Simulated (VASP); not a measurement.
# Ca3SbP (Pm-3m) in VASP: further runs

Runs on Ca3SbP. Level: r2SCAN. Tasks: single point, relaxation of cell and atoms.

All numbers are computed with VASP 6.6.1; they aren't measurements. Logs are shortened: lines on timing, memory, paths and dates and some standing lists are left out, and cuts for length are marked.

**1. The cell of the first run**

The structure is cubic, space group Pm-3m (No. 221). The conventional cell has a = 5.376 Å, b = 5.376 Å, c = 5.376 Å, α = 90.00°, β = 90.00°, γ = 90.00°. Within 5.0 Å of Sb (site symmetry m-3m) lie 12 Ca at 3.80 Å and 8 P at 4.66 Å. P (site symmetry m-3m) has 6 Ca at 2.69 Å within 3.5 Å. Within 3.5 Å of Ca (site symmetry 4/mmm) lie 2 P at 2.69 Å.

**2. Single point, r2SCAN**

Contents of POSCAR:

```
Ca3SbP
1.0
    5.3757606567      0.0000000000      0.0000000000
    0.0000000000      5.3757606567      0.0000000000
    0.0000000000      0.0000000000      5.3757606567
Sb P Ca
1 1 3
Direct
    0.0000000000      0.0000000000      0.0000000000
    0.5000000000      0.5000000000      0.5000000000
    0.5000000000      0.5000000000      0.0000000000
    0.0000000000      0.5000000000      0.5000000000
    0.5000000000      0.0000000000      0.5000000000
```

Contents of INCAR.step1:

```
PREC = Accurate ; ENCUT = 520
ISMEAR = -1 ; SIGMA = 0.01
LREAL = F ; LASPH = T
NELM = 60 ; NBANDS = 28
GGA = PE ; ALGO = Normal
EDIFF = 1E-4 ; LWAVE = T
LCHARG = F
```

Contents of INCAR.step2:

```
PREC = Accurate ; ENCUT = 520
EDIFF = 1E-7 ; ISMEAR = -1
SIGMA = 0.01 ; LREAL = F
LASPH = T ; NELM = 60
ALGO = Normal ; ISIF = 2
LWAVE = F ; LCHARG = F
METAGGA = R2SCAN ; LMIXTAU = T
NBANDS = 28 ; ISTART = 1
```

Contents of KPOINTS:

```
Automatic mesh
0
Gamma
  3 3 3
```

Potentials or basis: VASP PAW PBE potentials, release 64 (Sb, P, Ca_sv).

Run with:

```sh
> cat potpaw_PBE.64/Sb/POTCAR potpaw_PBE.64/P/POTCAR potpaw_PBE.64/Ca_sv/POTCAR > POTCAR
> cp INCAR.step1 INCAR
> mpirun -np 1 vasp_std > vasp.out
> cp INCAR.step2 INCAR
> mpirun -np 1 vasp_std > vasp.out
```

OUTCAR:

```text
PREC = Accurate
   ENCUT = 520
   EDIFF = 1E-7
   ISMEAR = -1
   LREAL = F
   LASPH = T
   NELM = 60
   ISIF = 2
   METAGGA = R2SCAN
   ISTART = 1

 ion  position               nearest neighbor table
   1  0.000  0.000  0.000-
   2  0.500  0.500  0.500-   3 2.69   4 2.69   5 2.69   3 2.69   5 2.69   4 2.69
   3  0.500  0.500  0.000-   2 2.69   2 2.69
   4  0.000  0.500  0.500-   2 2.69   2 2.69
   5  0.500  0.000  0.500-   2 2.69   2 2.69

  LATTYP: Found a simple cubic cell.
 ALAT       =     5.3757606567

  Lattice vectors:

 A1 = (   5.3757606567,   0.0000000000,   0.0000000000)
 A2 = (   0.0000000000,   5.3757606567,   0.0000000000)
 A3 = (   0.0000000000,   0.0000000000,   5.3757606567)

Analysis of symmetry for initial positions (statically):
=====================================================================
 Subroutine PRICEL returns:
 Original cell was already a primitive cell.

 Routine SETGRP: Setting up the symmetry group for a
 simple cubic supercell.

 Subroutine GETGRP returns: Found 48 space group operations
 (whereof 48 operations were pure point group operations)
 out of a pool of 48 trial point group operations.

The static configuration has the point symmetry O_h .

Analysis of symmetry for dynamics (positions and initial velocities):
=====================================================================
 Subroutine PRICEL returns:
 Original cell was already a primitive cell.

 Routine SETGRP: Setting up the symmetry group for a
 simple cubic supercell.

 Subroutine GETGRP returns: Found 48 space group operations
 (whereof 48 operations were pure point group operations)
 out of a pool of 48 trial point group operations.

The dynamic configuration has the point symmetry O_h .

 Subroutine INISYM returns: Found 48 space group operations
 (whereof 48 operations are pure point group operations),
 and found     1 'primitive' translations

----------------------------------------------------------------------------------------

                                     Primitive cell

  volume of cell :     155.3530

  direct lattice vectors                    reciprocal lattice vectors
[... 67 lines left out ...]
   LNONCOLLINEAR =      F non collinear calculations
   LSORBIT =      F    spin-orbit coupling
   LASPH  =      T    aspherical Exc in radial PAW
   ENCUT  =  520.0 eV  38.22 Ry    6.18 a.u.  10.00 10.00 10.00*2*pi/ulx,y,z
   NELM   =     60;   NELMIN=  2; NELMDL=  0     # of ELM steps
   EDIFF  = 0.1E-06   stopping-criterion for ELM
   LREAL  =      F    real-space projection
   EDIFFG = 0.1E-05   stopping-criterion for IOM
   NSW    =      0    number of steps for IOM
   IBRION =     -1    ionic relax: 0-MD 1-quasi-New 2-CG
   NFREE  =      0    steps in history (QN), initial steepest desc. (CG)
   ISIF   =      2    stress and relaxation
   ISYM   =      2    0-nonsym 1-usesym 2-fastsym
   POTIM  = 0.5000    time-step for ionic-motion
   TEBEG  =    0.0;   TEEND  =   0.0 temperature during run
   PSTRESS=    0.0 pullay stress
   NELECT =      40.0000    total number of electrons
   NUPDOWN=      -1.0000    fix difference up-down
   EMIN   =  10.00;   EMAX   =-10.00  energy-range for DOS
   EFERMI =   0.00;   METHOD = LEGACY
   ISMEAR =    -1;   SIGMA  =   0.01  broadening in eV -4-tet -1-fermi 0-gaus
   EFERMI_NEDOS =   21; number of points for ismear=-14 and -15
   IALGO  =     38    algorithm
   IMIX   =      4    mixing-type and parameters
     AMIX     =   0.40;   BMIX     =  1.00
     AMIX_MAG =   1.60;   BMIX_MAG =  1.00
  volume/ion in A,a.u.               =      31.07       209.67
  Fermi-wavevector in a.u.,A,eV,Ry     =   1.041490  1.968130 14.758245  1.084700
  Thomas-Fermi vector in A             =   2.176113
   LORBIT       =      0    0 simple, 1 ext, 2 COOP (PROOUT), +10 PAW based schemes
   METAGGA = R2SCAN    functional components
   LHFCALC =     F    Hartree Fock is set to
   AEXX    =    0.0000 exact exchange contribution
   IVDW    =     0    specifies the selected vdW correction
   LEPSILON=     F    determine dielectric tensor
   LRPA    =     F    only Hartree local field effects (RPA)
 non-spin polarized calculation
  energy-cutoff  :      520.00
  volume of cell :      155.35
 maximum number of plane-waves:      4197
 NGX is ok and might be reduce to    40
   NGX = 19   NGY = 19   NGZ = 19

 number of electron      39.9999992 magnetization

 Free energy of the ion-electron system (eV)
  ---------------------------------------------------
  ext. energy  EPLUGINS =         0.00000000
  ---------------------------------------------------
  free energy    TOTEN  =       -61.50610631 eV

  energy without entropy =      -61.50610631  energy(sigma->0) =      -61.50610631

 E-fermi :   3.5647     XC(G=0):  -8.9777

 val. band max:        3.3354349084   @ k =   0.0000   0.0000   0.0000
 cond. band min:       4.3656993563   @ k =   0.0000   0.0000   0.0000
 fundamental gap:      1.0302644479
 Fermi energy:         3.5647347031

 k-point     1 :       0.0000    0.0000    0.0000
  band No.  band energies     occupation
      1     -39.5313      2.00000
      2     -39.5087      2.00000
      3     -39.5087      2.00000
      4     -19.7526      2.00000
      5     -19.7526      2.00000
      6     -19.7526      2.00000
[... 113 lines left out ...]
     27       7.0594      0.00000
     28       7.3730      0.00000

------------------------ aborting loop because EDIFF is reached ----------------------------------------

  FORCE on cell =-STRESS in cart. coord.  units (eV):
  Direction    XX          YY          ZZ          XY          YZ          ZX
  --------------------------------------------------------------------------------------
  -------------------------------------------------------------------------------------
  Total        0.2049463      0.2049463      0.2049463     -0.0000000     -0.0000000      0.0000000
  in kB        2.1136397      2.1136397      2.1136397     -0.0000000     -0.0000000      0.0000000
  external PRESSURE =       2.1136397 kB  Pullay stress =       0.0000000 kB

 VOLUME and BASIS-vectors are now :
 -----------------------------------------------------------------------------
  energy-cutoff  :      520.00
  volume of cell :      155.35
      direct lattice vectors                 reciprocal lattice vectors
     5.375760657  0.000000000  0.000000000     0.186020187  0.000000000  0.000000000
     0.000000000  5.375760657  0.000000000     0.000000000  0.186020187  0.000000000
     0.000000000  0.000000000  5.375760657     0.000000000  0.000000000  0.186020187

 POSITION                                       TOTAL-FORCE (eV/Angst)
 -----------------------------------------------------------------------------------
      0.00000      0.00000      0.00000         0.000000      0.000000      0.000000
      2.68788      2.68788      2.68788         0.000000      0.000000      0.000000
      2.68788      2.68788      0.00000         0.000000      0.000000      0.000000
      0.00000      2.68788      2.68788         0.000000      0.000000      0.000000
      2.68788      0.00000      2.68788         0.000000      0.000000      0.000000
 -----------------------------------------------------------------------------------
    total drift:                               -0.000000     -0.000000     -0.000000

  FREE ENERGIE OF THE ION-ELECTRON SYSTEM (eV)
  ---------------------------------------------------
  free  energy   TOTEN  =       -61.5061063075 eV

  energy  without entropy=      -61.5061063075  energy(sigma->0) =      -61.50610631
```

OUTCAR.step1:

```text
PREC = Accurate
   ENCUT = 520
   ISMEAR = -1
   LREAL = F
   LASPH = T
[... 332 lines left out ...]
      2.68788      2.68788      2.68788         0.000000      0.000000      0.000000
      2.68788      2.68788      0.00000         0.000000      0.000000      0.000000
      0.00000      2.68788      2.68788         0.000000      0.000000      0.000000
      2.68788      0.00000      2.68788         0.000000      0.000000      0.000000
 -----------------------------------------------------------------------------------
    total drift:                               -0.000000     -0.000000     -0.000000

  FREE ENERGIE OF THE ION-ELECTRON SYSTEM (eV)
  ---------------------------------------------------
  free  energy   TOTEN  =       -20.1988241889 eV

  energy  without entropy=      -20.1988241889  energy(sigma->0) =      -20.19882419
```

OSZICAR.step1:

```text
N       E                     dE             d eps       ncg     rms          rms(c)
DAV:   1     0.355548461900E+03    0.35555E+03   -0.18357E+04   224   0.127E+03
DAV:   2     0.309403955424E+01   -0.35245E+03   -0.34725E+03   252   0.372E+02
DAV:   3    -0.196236305771E+02   -0.22718E+02   -0.22543E+02   340   0.749E+01
DAV:   4    -0.216207633222E+02   -0.19971E+01   -0.19895E+01   376   0.197E+01
DAV:   5    -0.217147222912E+02   -0.93959E-01   -0.93930E-01   364   0.356E+00    0.768E+00
DAV:   6    -0.203491557600E+02    0.13656E+01   -0.31241E+00   248   0.528E+00    0.477E+00
DAV:   7    -0.201950798136E+02    0.15408E+00   -0.14615E+00   284   0.418E+00    0.211E+00
DAV:   8    -0.202076420813E+02   -0.12562E-01   -0.40600E-01   236   0.234E+00    0.657E-01
DAV:   9    -0.201984368072E+02    0.92053E-02   -0.43812E-02   284   0.744E-01    0.375E-01
DAV:  10    -0.201982958490E+02    0.14096E-03   -0.16572E-02   304   0.351E-01    0.165E-01
DAV:  11    -0.201991410021E+02   -0.84515E-03   -0.35009E-03   256   0.246E-01    0.130E-01
DAV:  12    -0.201988110487E+02    0.32995E-03   -0.19879E-03   212   0.168E-01    0.615E-02
DAV:  13    -0.201988241889E+02   -0.13140E-04   -0.12514E-04   180   0.538E-02
   1 F= -.20198824E+02 E0= -.20198824E+02  d E =-.285281E-12
```

It took 68 s on 1 thread of Intel Xeon 6975P-C, shared host; peak memory 0.27 GiB.

What came out:

```yaml
Free_energy: -61.5061 eV
Pressure: 0.2 GPa
Band_gap_on_the_k_mesh: 1.03 eV, direct
```

Caveat: the PAW data sets were made with another functional, which shifts forces and pressure a little; spin-orbit coupling is left out, which moves the levels of the heavy elements.

**3. Relaxation of cell and atoms, r2SCAN**

POSCAR is that of step 2.

Contents of INCAR.step1:

```
PREC = Accurate
ENCUT = 600
ISMEAR = -1
SIGMA = 0.01
LREAL = F
LASPH = T
NELM = 100
GGA = PE
ALGO = Normal
EDIFF = 1E-4
LWAVE = T
LCHARG = F
```

Contents of INCAR.step2:

```
PREC = Accurate
ENCUT = 600
EDIFF = 1E-6
ISMEAR = -1
SIGMA = 0.01
LREAL = F
LASPH = T
NELM = 100
ALGO = Normal
ISIF = 3
LWAVE = F
LCHARG = F
METAGGA = R2SCAN
LMIXTAU = T
IBRION = 2
NSW = 60
EDIFFG = -0.03
ISTART = 1
```

Contents of KPOINTS:

```
regular mesh
0
Gamma
  3 3 3
```

Potentials or basis: VASP PAW PBE potentials, release 64 (Sb, P, Ca_sv).

Run with:

```sh
> cat potpaw_PBE.64/Sb/POTCAR potpaw_PBE.64/P/POTCAR potpaw_PBE.64/Ca_sv/POTCAR > POTCAR
> cp INCAR.step1 INCAR
> mpirun -np 1 vasp_std > vasp.out
> cp INCAR.step2 INCAR
> mpirun -np 1 vasp_std > vasp.out
```

It took 3.1 min on 1 thread of Intel Xeon 6975P-C, shared host; peak memory 0.37 GiB.

The run converged. Its results:

- Free energy: -61.5089 eV
- Relaxed volume: 31.27 Å³/atom
- Relaxed cell: a = 5.387 Å, b = 5.387 Å, c = 5.387 Å, α = 90.00°, β = 90.00°, γ = 90.00°
- Space group after relaxing (to 0.05 Å): Pm-3m (No. 221)
- Energy gained by relaxing: 0.1 meV/atom
- Ionic steps: 2
- Pressure after relaxing: 0.0 GPa
- Band gap on the k mesh: 1.04 eV, direct

Step by step:
| step | energy change (eV) | largest force (eV/Å) | pressure (GPa) | volume (Å³) |
| --- | --- | --- | --- | --- |
| 1 | 0.0000 | 0.0000 | 0.22 | 155.35 |
| 2 | -0.0006 | 0.0000 | -0.03 | 156.33 |

Final structure:
```yaml
crystal:
  lattice:
    - [5.38702, 0.00000, 0.00000]
    - [0.00000, 5.38702, 0.00000]
    - [0.00000, 0.00000, 5.38702]
  atoms:
    - { symbol: Sb, position: [0.00000, 0.00000, 0.00000] }
    - { symbol: P, position: [0.50000, 0.50000, 0.50000] }
    - { symbol: Ca, position: [0.50000, 0.50000, 0.00000] }
    - { symbol: Ca, position: [0.00000, 0.50000, 0.50000] }
    - { symbol: Ca, position: [0.50000, 0.00000, 0.50000] }
```

Levels at points of the mesh, in eV from the valence-band top:
```tsv
k point	band 18	band 19	band 20	band 21	band 22	band 23
(0.00, 0.00, 0.00)	0.00	0.00	0.00	1.04	1.04	1.22
```

Caveat: the PAW data sets were made with another functional, which shifts forces and pressure a little; spin-orbit coupling is left out, which moves the levels of the heavy elements.

**4. Relaxation of cell and atoms, r2SCAN**

This run uses another cell than the first one, of 34.38 Å³/atom, 1.106 times its volume.

Edit POSCAR of step 3 so:

```diff
@@ -2,5 +2,5 @@
 1.0
-    5.3757606567      0.0000000000      0.0000000000
-    0.0000000000      5.3757606567      0.0000000000
-    0.0000000000      0.0000000000      5.3757606567
+    5.5600000000      0.0000000000      0.0000000000
+    0.0000000000      5.5600000000      0.0000000000
+    0.0000000000      0.0000000000      5.5600000000
 Sb P Ca
```

Contents of INCAR.step1:

```
SYSTEM = Ca3SbP
  PREC = Accurate
  ENCUT = 600
  ISMEAR = -1
  SIGMA = 0.01
  LREAL = .False.
  LASPH = .True.
  NELM = 60
  GGA = PE
  ALGO = Normal
  EDIFF = 1E-4
  LWAVE = .True.
  LCHARG = .False.
```

Contents of INCAR.step2:

```
SYSTEM = Ca3SbP
  PREC = Accurate
  ENCUT = 600
  EDIFF = 1E-6
  ISMEAR = -1
  SIGMA = 0.01
  LREAL = .False.
  LASPH = .True.
  NELM = 60
  ALGO = Normal
  ISIF = 3
  LWAVE = .False.
  LCHARG = .False.
  METAGGA = R2SCAN
  LMIXTAU = .True.
  IBRION = 2
  NSW = 60
  EDIFFG = -0.03
  ISTART = 1
```

Contents of KPOINTS:

```
regular mesh
0
Gamma
  3 3 3
  0 0 0
```

Run with:

```sh
> cat potpaw_PBE.64/Sb/POTCAR potpaw_PBE.64/P/POTCAR potpaw_PBE.64/Ca_sv/POTCAR > POTCAR
> cp INCAR.step1 INCAR
> mpirun -np 1 vasp_std > vasp.out
> cp INCAR.step2 INCAR
> mpirun -np 1 vasp_std > vasp.out
```

It took 4.3 min on 1 thread of Intel Xeon 6975P-C, shared host; peak memory 0.38 GiB.

The run converged. Its results:

```
Free energy                            : -61.5106 eV
Relaxed volume                         : 31.23 Å³/atom
Relaxed cell                           : a = 5.385 Å, b = 5.385 Å, c = 5.385 Å, α = 90.00°, β = 90.00°, γ = 90.00°
Space group after relaxing (to 0.05 Å) : Pm-3m (No. 221)
Energy gained by relaxing              : 34.7 meV/atom
Ionic steps                            : 3
Pressure after relaxing                : 0.0 GPa
Band gap on the k mesh                 : 1.04 eV, direct
```

The path:
```
step  energy change (eV)  largest force (eV/Å)  pressure (GPa)  volume (Å³)
   1              0.0000                0.0000           -3.28       171.88
   2             -0.1722                0.0000            0.33       154.96
   3             -0.1735                0.0000            0.01       156.17
```

Final structure:
```
CELL_PARAMETERS angstrom
5.38521 0.00000 0.00000
0.00000 5.38521 0.00000
0.00000 0.00000 5.38521
ATOMIC_POSITIONS crystal
Sb 0.00000 0.00000 0.00000
P 0.50000 0.50000 0.50000
Ca 0.50000 0.50000 0.00000
Ca 0.00000 0.50000 0.50000
Ca 0.50000 0.00000 0.50000
```

Levels at points of the mesh, in eV from the valence-band top:
| k point | band 17 | band 18 | band 19 | band 20 | band 21 | band 22 | band 23 | band 24 |
| --- | --- | --- | --- | --- | --- | --- | --- | --- |
| (0.00, 0.00, 0.00) | -1.89 | 0.00 | 0.00 | 0.00 | 1.04 | 1.04 | 1.22 | 1.35 |

Caveat: the PAW data sets were made with another functional, which shifts forces and pressure a little; spin-orbit coupling is left out, which moves the levels of the heavy elements. r2SCAN opens gaps a little over a GGA but as a rule still falls short of measured ones.

**5. Overview**

| task | cell | cutoff (eV) | gap on the mesh (eV) | pressure (GPa) | relaxed volume (Å³/atom) |
| --- | --- | --- | --- | --- | --- |
| single point | a = 5.376 Å, 5 atoms | 520 | 1.03 | 0.2 | - |
| relaxation of cell and atoms | relaxed from a = 5.376 Å, 5 atoms | 600 | 1.04 | 0.0 | 31.27 |
| relaxation of cell and atoms | relaxed from a = 5.560 Å, 5 atoms | 600 | 1.04 | 0.0 | 31.23 |

Alike in all rows: level r2SCAN; potentials or basis VASP PAW PBE potentials, release 64 (Sb, P, Ca_sv); no spin polarisation; k mesh 3 × 3 × 3; smearing fermi-dirac 0.01 eV.

Caveats: the PAW data sets were made with another functional, which shifts forces and pressure a little; spin-orbit coupling is left out, which moves the levels of the heavy elements.

Total energies depend on the potentials used, so only differences within one code and one set of settings carry meaning.
